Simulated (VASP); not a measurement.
# Li (Im-3m) in VASP: further runs

One crystal, Li, is run at these levels: LDA; tasks: single point.

All numbers are computed with VASP 6.6.1; they aren't measurements. Logs are shortened: lines on timing, memory, paths and dates and some standing lists are left out, and cuts for length are marked.

**1. Starting point**

The structure is cubic, space group Im-3m (No. 229). The conventional cell has a = 3.363 Å, b = 3.363 Å, c = 3.363 Å, α = 90.00°, β = 90.00°, γ = 90.00°. Around Li (site symmetry m-3m) lie 8 Li at 2.91 Å.

**2. Single point, LDA**

INCAR

```
ALGO = Normal
EDIFF = 1E-6
ENCUT = 520
ISIF = 2
ISMEAR = 1
LASPH = True
LCHARG = False
LREAL = False
LWAVE = False
NBANDS = 8
NELM = 100
PREC = Accurate
SIGMA = 0.1
```

KPOINTS

```
k-points
0
Gamma
  13 13 13
```

POSCAR

```
Li
1.0
   -1.6816320888      1.6816320888      1.6816320888
    1.6816320888     -1.6816320888      1.6816320888
    1.6816320888      1.6816320888     -1.6816320888
Li
1
Direct
    0.0000000000      0.0000000000      0.0000000000
```

Potentials or basis: VASP PAW LDA potentials, release 64 (Li_sv).

Started as:

```bash
$ cat potpaw_LDA.64/Li_sv/POTCAR > POTCAR
$ mpirun -np 1 vasp_std > vasp.out
```

OUTCAR:

```text
EDIFF = 1E-6
   ENCUT = 520
   ISIF = 2
   ISMEAR = 1
   LASPH = True
   LREAL = False
   NELM = 100
   PREC = Accurate

 ion  position               nearest neighbor table
   1  0.000  0.000  0.000-

  LATTYP: Found a body centered cubic cell.
 ALAT       =     3.3632641776

  Lattice vectors:

 A1 = (  -1.6816320888,   1.6816320888,   1.6816320888)
 A2 = (   1.6816320888,  -1.6816320888,   1.6816320888)
 A3 = (   1.6816320888,   1.6816320888,  -1.6816320888)

Analysis of symmetry for initial positions (statically):
=====================================================================
 Subroutine PRICEL returns:
 Original cell was already a primitive cell.

 Routine SETGRP: Setting up the symmetry group for a
 body centered cubic supercell.

 Subroutine GETGRP returns: Found 48 space group operations
 (whereof 48 operations were pure point group operations)
 out of a pool of 48 trial point group operations.

The static configuration has the point symmetry O_h .

Analysis of symmetry for dynamics (positions and initial velocities):
=====================================================================
 Subroutine PRICEL returns:
 Original cell was already a primitive cell.

 Routine SETGRP: Setting up the symmetry group for a
 body centered cubic supercell.

 Subroutine GETGRP returns: Found 48 space group operations
 (whereof 48 operations were pure point group operations)
 out of a pool of 48 trial point group operations.

The dynamic configuration has the point symmetry O_h .

 Subroutine INISYM returns: Found 48 space group operations
 (whereof 48 operations are pure point group operations),
 and found     1 'primitive' translations

----------------------------------------------------------------------------------------

                                     Primitive cell

  volume of cell :      19.0219

  direct lattice vectors                    reciprocal lattice vectors
    -1.681632089  1.681632089  1.681632089     0.000000000  0.297330197  0.297330197
     1.681632089 -1.681632089  1.681632089     0.297330197  0.000000000  0.297330197
     1.681632089  1.681632089 -1.681632089     0.297330197  0.297330197  0.000000000

  length of vectors
     2.912672217  2.912672217  2.912672217     0.420488397  0.420488397  0.420488397

  position of ions in fractional coordinates (direct lattice)
     0.000000000  0.000000000  0.000000000

  ion indices of the primitive-cell ions
[... 71 lines left out ...]
   LASPH  =      T    aspherical Exc in radial PAW
   ENCUT  =  520.0 eV  38.22 Ry    6.18 a.u.   5.42  5.42  5.42*2*pi/ulx,y,z
   NELM   =    100;   NELMIN=  2; NELMDL= -5     # of ELM steps
   EDIFF  = 0.1E-05   stopping-criterion for ELM
   LREAL  =      F    real-space projection
   EDIFFG = 0.1E-04   stopping-criterion for IOM
   NSW    =      0    number of steps for IOM
   IBRION =     -1    ionic relax: 0-MD 1-quasi-New 2-CG
   NFREE  =      0    steps in history (QN), initial steepest desc. (CG)
   ISIF   =      2    stress and relaxation
   ISYM   =      2    0-nonsym 1-usesym 2-fastsym
   POTIM  = 0.5000    time-step for ionic-motion
   TEBEG  =    0.0;   TEEND  =   0.0 temperature during run
   PSTRESS=    0.0 pullay stress
   NELECT =       3.0000    total number of electrons
   NUPDOWN=      -1.0000    fix difference up-down
   EMIN   =  10.00;   EMAX   =-10.00  energy-range for DOS
   EFERMI =   0.00;   METHOD = LEGACY
   ISMEAR =     1;   SIGMA  =   0.10  broadening in eV -4-tet -1-fermi 0-gaus
   EFERMI_NEDOS =   21; number of points for ismear=-14 and -15
   IALGO  =     38    algorithm
   IMIX   =      4    mixing-type and parameters
     AMIX     =   0.40;   BMIX     =  1.00
     AMIX_MAG =   1.60;   BMIX_MAG =  1.00
  volume/ion in A,a.u.               =      19.02       128.37
  Fermi-wavevector in a.u.,A,eV,Ry     =   0.884500  1.671462 10.644374  0.782339
  Thomas-Fermi vector in A             =   2.005408
   LORBIT       =      0    0 simple, 1 ext, 2 COOP (PROOUT), +10 PAW based schemes
   GGA     = CA    functional components
   LHFCALC =     F    Hartree Fock is set to
   AEXX    =    0.0000 exact exchange contribution
   IVDW    =     0    specifies the selected vdW correction
   LEPSILON=     F    determine dielectric tensor
   LRPA    =     F    only Hartree local field effects (RPA)
 non-spin polarized calculation
 Methfessel and Paxton  Order N= 1 SIGMA  =   0.10
  energy-cutoff  :      520.00
  volume of cell :       19.02
 maximum number of plane-waves:       533
 NGX is ok and might be reduce to    24
   NGX = 11   NGY = 11   NGZ = 11

 number of electron       3.0000006 magnetization

 Free energy of the ion-electron system (eV)
  ---------------------------------------------------
  ext. energy  EPLUGINS =         0.00000000
  ---------------------------------------------------
  free energy    TOTEN  =        -2.04589546 eV

  energy without entropy =       -2.04594219  energy(sigma->0) =       -2.04591104

 E-fermi :   0.8422     XC(G=0):  -7.3063

 val. band max:        0.8319064931   @ k =   0.4615   0.0000   0.0000
 cond. band min:       0.9267617094   @ k =   0.2308   0.1538   0.1538
 fundamental gap:      0.0948552163
 Fermi energy:         0.8421875347

 k-point     1 :       0.0000    0.0000    0.0000
  band No.  band energies     occupation
      1     -44.7422      2.00000
      2      -2.7877      2.00000
      3      15.7935      0.00000
      4      15.7935      0.00000
      5      15.7935      0.00000
      6      20.9537      0.00000
      7      20.9537      0.00000
      8      20.9537      0.00000
[... 243 lines left out ...]
 k-point    24 :       0.2308    0.0769    0.0769
  band No.  band energies     occupation
      1     -44.7219      2.00000
      2      -0.7660      2.00000
      3       8.1188      0.00000
      4      11.1446      0.00000
      5      11.6706      0.00000
      6      18.7349      0.00000
      7      19.4208      0.00000
      8      22.6142      0.00000

 [... further k-points ...]
[... 5 lines left out ...]
  --------------------------------------------------------------------------------------
  -------------------------------------------------------------------------------------
  Total       -0.0184162     -0.0184162     -0.0184162      0.0000000      0.0000000      0.0000000
  in kB       -1.5511630     -1.5511630     -1.5511630      0.0000000      0.0000000      0.0000000
  external PRESSURE =      -1.5511630 kB  Pullay stress =       0.0000000 kB

 VOLUME and BASIS-vectors are now :
 -----------------------------------------------------------------------------
  energy-cutoff  :      520.00
  volume of cell :       19.02
      direct lattice vectors                 reciprocal lattice vectors
    -1.681632089  1.681632089  1.681632089     0.000000000  0.297330197  0.297330197
     1.681632089 -1.681632089  1.681632089     0.297330197  0.000000000  0.297330197
     1.681632089  1.681632089 -1.681632089     0.297330197  0.297330197  0.000000000

 POSITION                                       TOTAL-FORCE (eV/Angst)
 -----------------------------------------------------------------------------------
      0.00000      0.00000      0.00000        -0.000000     -0.000000      0.000000
 -----------------------------------------------------------------------------------
    total drift:                               -0.000000      0.000000     -0.000000

  FREE ENERGIE OF THE ION-ELECTRON SYSTEM (eV)
  ---------------------------------------------------
  free  energy   TOTEN  =        -2.0458954589 eV

  energy  without entropy=       -2.0459421896  energy(sigma->0) =       -2.04591104
```

stdout:

```text
POSCAR found type information on POSCAR Li
 POSCAR found :  1 types and       1 ions
 scaLAPACK will be used
 LDA part: xc-table for (Slater(with rela. corr.)+CA(PZ))
 , standard interpolation
 POSCAR, INCAR and KPOINTS ok, starting setup
 FFT: planning ... GRIDC
 FFT: planning ... GRID_SOFT
 FFT: planning ... GRID
 WAVECAR not read
 entering main loop
```

Run time: 5.9 s. Hardware: 1 thread of Intel Xeon Platinum 8259CL at 2.50GHz (Skylake/Cascade Lake), shared host; peak memory 0.12 GiB.

Results:

```
Free energy            : -2.0459 eV
Band gap on the k mesh : none (metal or under the smearing width)
```

Caveat: the cutoff is under 1.25 times the usual one of these potentials, so pressure, stress and relaxed cells hold a basis-set (Pulay) error.

**3. Single point, LDA**

INCAR

```
SYSTEM = Li
ALGO = Normal
EDIFF = 1E-6
ENCUT = 520
GGA = CA
ISIF = 2
ISMEAR = 1
LASPH = .True.
LCHARG = .False.
LREAL = .False.
LWAVE = .False.
NBANDS = 8
NELM = 100
PREC = Accurate
SIGMA = 0.2
```

KPOINTS

```
k-points
0
Gamma
  13 13 13
  0 0 0
```

POSCAR is that of step 2.

Potentials or basis: VASP PAW LDA potentials, release 64 (Li_sv).

Started as:

```bash
$ cat potpaw_LDA.64/Li_sv/POTCAR > POTCAR
$ mpirun -np 1 vasp_std > vasp.out
```

OUTCAR:

```text
SYSTEM = Li
   EDIFF = 1E-6
   ENCUT = 520
   GGA = CA
   ISIF = 2
   ISMEAR = 1
   LASPH = .True.
   LREAL = .False.
   NELM = 100
   PREC = Accurate

 ion  position               nearest neighbor table
   1  0.000  0.000  0.000-

  LATTYP: Found a body centered cubic cell.
 ALAT       =     3.3632641776

  Lattice vectors:

 A1 = (  -1.6816320888,   1.6816320888,   1.6816320888)
 A2 = (   1.6816320888,  -1.6816320888,   1.6816320888)
 A3 = (   1.6816320888,   1.6816320888,  -1.6816320888)
[... 436 lines left out ...]
  band No.  band energies     occupation
      1     -44.7219      2.00000
      2      -0.7660      2.00000
      3       8.1188      0.00000
      4      11.1446      0.00000
      5      11.6706      0.00000
      6      18.7349      0.00000
      7      19.4208      0.00000
      8      22.6142      0.00000

 [... further k-points ...]
[... 5 lines left out ...]
  --------------------------------------------------------------------------------------
  -------------------------------------------------------------------------------------
  Total       -0.0182622     -0.0182622     -0.0182622      0.0000000      0.0000000      0.0000000
  in kB       -1.5381895     -1.5381895     -1.5381895      0.0000000      0.0000000      0.0000000
  external PRESSURE =      -1.5381895 kB  Pullay stress =       0.0000000 kB

 VOLUME and BASIS-vectors are now :
 -----------------------------------------------------------------------------
  energy-cutoff  :      520.00
  volume of cell :       19.02
      direct lattice vectors                 reciprocal lattice vectors
    -1.681632089  1.681632089  1.681632089     0.000000000  0.297330197  0.297330197
     1.681632089 -1.681632089  1.681632089     0.297330197  0.000000000  0.297330197
     1.681632089  1.681632089 -1.681632089     0.297330197  0.297330197  0.000000000

 POSITION                                       TOTAL-FORCE (eV/Angst)
 -----------------------------------------------------------------------------------
      0.00000      0.00000      0.00000         0.000000      0.000000      0.000000
 -----------------------------------------------------------------------------------
    total drift:                                0.000000      0.000000     -0.000000

  FREE ENERGIE OF THE ION-ELECTRON SYSTEM (eV)
  ---------------------------------------------------
  free  energy   TOTEN  =        -2.0456165446 eV

  energy  without entropy=       -2.0461981479  energy(sigma->0) =       -2.04581041
```

OSZICAR:

```text
N       E                     dE             d eps       ncg     rms          rms(c)
DAV:   1    -0.162648014987E+00   -0.16265E+00   -0.73904E+02  1344   0.257E+02
DAV:   2    -0.201924726396E+01   -0.18566E+01   -0.18050E+01  1984   0.354E+01
DAV:   3    -0.204661049719E+01   -0.27363E-01   -0.27363E-01  1464   0.323E+00
DAV:   4    -0.204684574882E+01   -0.23525E-03   -0.23525E-03  2072   0.291E-01
DAV:   5    -0.204684662130E+01   -0.87248E-06   -0.87239E-06  1552   0.124E-02    0.195E-01
DAV:   6    -0.204600041810E+01    0.84620E-03   -0.42810E-04  2128   0.816E-02    0.113E-01
DAV:   7    -0.204561460694E+01    0.38581E-03   -0.96612E-04  2120   0.124E-01    0.318E-02
DAV:   8    -0.204561630832E+01   -0.17014E-05   -0.15304E-05  1512   0.344E-02    0.138E-03
DAV:   9    -0.204561654455E+01   -0.23623E-06   -0.84164E-07  1312   0.752E-03
   1 F= -.20456165E+01 E0= -.20458104E+01  d E =0.581603E-03
```

stdout:

```text
POSCAR found type information on POSCAR Li
 POSCAR found :  1 types and       1 ions
 scaLAPACK will be used
 LDA part: xc-table for (Slater(with rela. corr.)+CA(PZ))
 , standard interpolation
 POSCAR, INCAR and KPOINTS ok, starting setup
 FFT: planning ... GRIDC
 FFT: planning ... GRID_SOFT
 FFT: planning ... GRID
 WAVECAR not read
 entering main loop
```

Wall time 6.3 s (1 thread of Intel Xeon Platinum 8259CL at 2.50GHz (Skylake/Cascade Lake), shared host); peak memory 0.12 GiB.

What came out:

* Free energy: -2.0456 eV
* Band gap on the k mesh: none (metal or under the smearing width)

Caveat: the cutoff is under 1.25 times the usual one of these potentials, so pressure, stress and relaxed cells hold a basis-set (Pulay) error.

**4. Single point, LDA**

INCAR

```
PREC = Accurate
ENCUT = 520
EDIFF = 1E-6
ISMEAR = 1
SIGMA = 0.3
LREAL = False
LASPH = True
NELM = 60
ALGO = Normal
ISIF = 2
LWAVE = False
LCHARG = True
GGA = CA
LELF = True
LVHAR = True
NBANDS = 8
```

KPOINTS

```
Automatic mesh
0
Gamma
  13 13 13
```

POSCAR is that of step 3.

Started as:

```bash
$ cat potpaw_LDA.64/Li_sv/POTCAR > POTCAR
$ mpirun -np 1 vasp_std > vasp.out
```

Run time: 7.1 s. Hardware: 1 thread of Intel Xeon Platinum 8259CL at 2.50GHz (Skylake/Cascade Lake), shared host; peak memory 0.12 GiB.

The run converged. Its results:

| Quantity | Value |
| --- | --- |
| Free energy | -2.0453 eV |
| Band gap on the k mesh | none (metal or under the smearing width) |

Levels at points of the mesh, in eV from the Fermi level:
```tsv
k point	band 1	band 2	band 3	band 4	band 5
(0.00, 0.00, 0.00)	-45.59	-3.63	14.95	14.95	14.95
```

Caveat: the cutoff is under 1.25 times the usual one of these potentials, so pressure, stress and relaxed cells hold a basis-set (Pulay) error.

[end of part 1 of 2]
